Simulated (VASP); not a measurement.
Output of a VASP run:

### OSZICAR
```
       N       E                     dE             d eps       ncg     rms          rms(c)
DAV:   1     0.122152730856E+03    0.12215E+03   -0.93824E+03  1728   0.138E+03
DAV:   2    -0.231389195424E+02   -0.14529E+03   -0.13654E+03  2068   0.363E+02
DAV:   3    -0.294971018733E+02   -0.63582E+01   -0.62260E+01  2384   0.741E+01
DAV:   4    -0.297666988586E+02   -0.26960E+00   -0.26933E+00  2364   0.137E+01
DAV:   5    -0.297714032231E+02   -0.47044E-02   -0.47038E-02  2340   0.169E+00    0.214E+01
DAV:   6    -0.263142498808E+02    0.34572E+01   -0.16632E+01  2092   0.336E+01    0.874E+00
DAV:   7    -0.262435243439E+02    0.70726E-01   -0.11572E+00  2232   0.857E+00    0.596E+00
DAV:   8    -0.262197313378E+02    0.23793E-01   -0.20237E-01  2044   0.437E+00    0.922E-01
DAV:   9    -0.262157769403E+02    0.39544E-02   -0.39594E-02  2300   0.136E+00    0.419E-01
DAV:  10    -0.262155365763E+02    0.24036E-03   -0.40709E-03  2008   0.709E-01    0.181E-01
DAV:  11    -0.262155202620E+02    0.16314E-04   -0.24544E-04  1964   0.200E-01    0.350E-02
DAV:  12    -0.262155164746E+02    0.37874E-05   -0.63515E-06  2432   0.287E-02    0.103E-02
DAV:  13    -0.262155165855E+02   -0.11089E-06   -0.51344E-07  1200   0.771E-03
   1 F= -.26215517E+02 E0= -.26215383E+02  d E =-.267744E-03
```

File OUTCAR:
```
------------------------ aborting loop because EDIFF is reached ----------------------------------------
  FORCE on cell =-STRESS in cart. coord.  units (eV):
  Direction    XX          YY          ZZ          XY          YZ          ZX
  --------------------------------------------------------------------------------------
  Total       -5.9336560     -5.9336560     -5.9336560      0.0000000      0.0000000      0.0000000
  in kB     -395.8188780   -395.8188780   -395.8188780      0.0000000      0.0000000      0.0000000
  external PRESSURE =    -395.8188780 kB  Pullay stress =       0.0000000 kB
  volume of cell :       24.02
      direct lattice vectors                 reciprocal lattice vectors
     0.000000000  2.290000000  2.290000000    -0.218340611  0.218340611  0.218340611
     2.290000000  0.000000000  2.290000000     0.218340611 -0.218340611  0.218340611
     2.290000000  2.290000000  0.000000000     0.218340611  0.218340611 -0.218340611
  FREE ENERGIE OF THE ION-ELECTRON SYSTEM (eV)
  ---------------------------------------------------
  free  energy   TOTEN  =       -26.2155165855 eV

  energy  without entropy=      -26.2152488417  energy(sigma->0) =      -26.21538271
```
(Selected blocks of OUTCAR.)

**POSCAR**
```
ZrN
1
    0.0000000000     2.2900000000     2.2900000000
    2.2900000000     0.0000000000     2.2900000000
    2.2900000000     2.2900000000     0.0000000000
Zr N
1 1
Direct
  0.0000000000   0.0000000000   0.0000000000
  0.5000000000   0.5000000000   0.5000000000
```

Question: Write an INCAR and KPOINTS that could have produced this output.

Answer: Several could match; the one computed here: the input of the run itself, PBE GGA, plane waves, VASP's PBE PAW potentials (set 64).

### KPOINTS
```
Automatic mesh
0
Gamma
12 12 12
0 0 0
```

**INCAR**
```
# general
SYSTEM =ZrN
PREC   =Accurate
ENCUT  =520
LREAL  =F
LASPH  =T
NELECT =16.5

# electronic loop
EDIFF  =1E-6
NELM   =100   # most electronic steps
ALGO   =Normal
LMAXMIX=4

# smearing
ISMEAR =0   # Gaussian
SIGMA  =0.05

# functional
GGA    =PE   # PBE

# ions
ISIF   =2   # forces and stress, cell fixed

# output
LWAVE  =F
LCHARG =F
```

POTCAR, in this order: Zr_sv N (PBE.64 set). Program: vasp_std.

The cell is charged, with a uniform compensating background.

The compound is ZrN in the rock salt structure. The cell was not relaxed at this level. The run is one of a series of settings (ISMEAR = 0, NELECT = 16.5, SIGMA = 0.05 against the base run), some of them coarse on purpose.
